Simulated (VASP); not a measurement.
# NbTe in VASP: convergence with ENCUT

Input of the first run (ENCUT 200 eV); the others differ in this setting and in those tied to it:

The input INCAR:

```
SYSTEM = NbTe
  ALGO = Normal
  EDIFF = 1E-7
  ENCUT = 200
  GGA = PE
  ISIF = 2
  ISMEAR = 0
  LASPH = .TRUE.
  LCHARG = .FALSE.
  LREAL = .FALSE.
  LWAVE = .FALSE.
  NELM = 80
  PREC = Accurate
  SIGMA = 0.02
```

The input KPOINTS:

```
k-points
0
G
  6 6 6
  0 0 0
```

Contents of POSCAR:

```
NbTe
1.0
    3.4257000000      0.0000000000      0.0000000000
    0.0000000000      3.4257000000      0.0000000000
    0.0000000000      0.0000000000      3.4257000000
Nb Te
1 1
Direct
    0.5000030000      0.5022340000      0.5023830000
   -0.0033900000     -0.0037380000     -0.0038680000
```

Potentials or basis: VASP PAW PBE potentials, release 64 (Nb_pv, Te).

Command:

```bash
$ cat potpaw_PBE.64/Nb_pv/POTCAR potpaw_PBE.64/Te/POTCAR > POTCAR
$ mpirun -np 1 vasp_std > vasp.out
```

The cell isn't the ideal one: atoms moved at random, drawn with an rms of 0.02 Å.

The cell was built by a generator and needn't be a form met in nature.

Hardware: 1 thread of Intel(R) Xeon(R) Platinum 8488C (Sapphire Rapids), with other jobs on the host.

| ENCUT | energy less the tightest run, at zero smearing (meV/atom) | pressure (GPa) | SCF cycles | CPU time (s) | peak memory (GiB) |
| --- | --- | --- | --- | --- | --- |
| 200 eV | 16.10 | - | 14 | 8.7 | 0.12 |
| 250 eV | 12.69 | 0.43 | 14 | 17 | 0.13 |
| 300 eV | 4.06 | 0.64 | 14 | 22 | 0.14 |
| 350 eV | 1.48 | 0.89 | 13 | 16 | 0.15 |
| 400 eV | 1.01 | 0.96 | 13 | 24 | 0.17 |
| 450 eV | 0.83 | 0.97 | 13 | 25 | 0.17 |
| 500 eV | 0.40 | 0.98 | 13 | 45 | 0.2 |
| 600 eV | -0.02 | 1.00 | 13 | 48 | 0.21 |
| 800 eV | 0.00 | 1.06 | 13 | 52 | 0.27 |

Against the tightest run, the energy stays within 1 meV/atom from 450 eV on; the pressure stays within 0.1 GPa from 400 eV on. The tightest run that finished is the yardstick and may itself not be fully converged.

The run has no spin-orbit coupling, so splittings on Te are missing.
